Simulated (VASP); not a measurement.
Level of theory: PBEsol GGA, VASP's PBE PAW potentials (set 64) (plane waves; VASP).

VASP input:

### KPOINTS
```
Automatic mesh
0
Gamma
5 5 3
0 0 0
```

INCAR:
```
SYSTEM = Sc
PREC = Accurate; ENCUT = 300; LREAL = .False.
LASPH = .True.
EDIFF = 1E-6; NELM = 100; ALGO = Normal
LMAXMIX = 4
ISMEAR = 1; SIGMA = 0.1
GGA = PS
ISPIN = 2
ISIF = 2
LWAVE = .False.; LCHARG = .False.; LORBIT = 11
```

File POSCAR:
```
Sc
1.0
  3.2912200000   0.0000000000   0.0000000000
 -1.6456100000   2.8502800000   0.0000000000
  0.0000000000   0.0000000000   5.3325700000
Sc
2
Cart
  0.0546441257   1.9106680963   1.2795075109
  1.5909658743   0.9396119037   4.0530624891
```

POTCAR, in this order: Sc_sv (PBE.64 set). Program: vasp_std. The INCAR's line for the spin-polarised start is left out here.

At this cut-off the stress carries a Pulay error, which pulls relaxed volumes low. Gaps are read on the run's mesh, which can miss a band edge. The run starts ferromagnetic, with 1 μB on each atom.

### Question
What does the run give for the energy per atom (σ→0), cell moment, pressure, largest force, band gap (on the k-mesh)?

### Answer

* **energy per atom (σ→0)**: -6.574 eV/atom
* **cell moment**: 1.39 μB
* **band gap (on the k-mesh)**: none (metal, semimetal or under 0.01 eV)
* **pressure**: -2.92 GPa
* **largest force**: 0.335 eV/Å

File OSZICAR:
```
...
DAV:   8    -0.131523770737E+02    0.34492E-02   -0.54296E-02  3280   0.206E+00    0.732E-01
DAV:   9    -0.131491696957E+02    0.32074E-02   -0.59396E-03  3520   0.635E-01    0.399E-01
DAV:  10    -0.131478629036E+02    0.13068E-02   -0.46109E-03  3056   0.642E-01    0.697E-02
DAV:  11    -0.131479444484E+02   -0.81545E-04   -0.48344E-04  3888   0.204E-01    0.274E-02
DAV:  12    -0.131479417225E+02    0.27259E-05   -0.49781E-05  3240   0.518E-02    0.910E-03
DAV:  13    -0.131479448968E+02   -0.31743E-05   -0.66257E-06  2424   0.175E-02    0.397E-03
DAV:  14    -0.131479449529E+02   -0.56132E-07   -0.15032E-06  1976   0.111E-02
   1 F= -.13147945E+02 E0= -.13148218E+02  d E =0.819202E-03  mag=     1.3880
```

The structure comes from a computed database's Sc entry; how it stands against other phases isn't given here. The cell was not relaxed at this level, atoms are displaced from their ideal sites. The k-mesh is coarse (spacing up to 0.44 per Å, 2π included), so the numbers may not be converged in it. This holds above all for the cell moment: real hcp scandium is a paramagnet without ordered moments, so the ferromagnetic state found here should not be taken as the metal's ground state. The run is one of a series of settings (KPOINTS 5×5×3 Γ-centred mesh against the base run), some of them coarse on purpose.
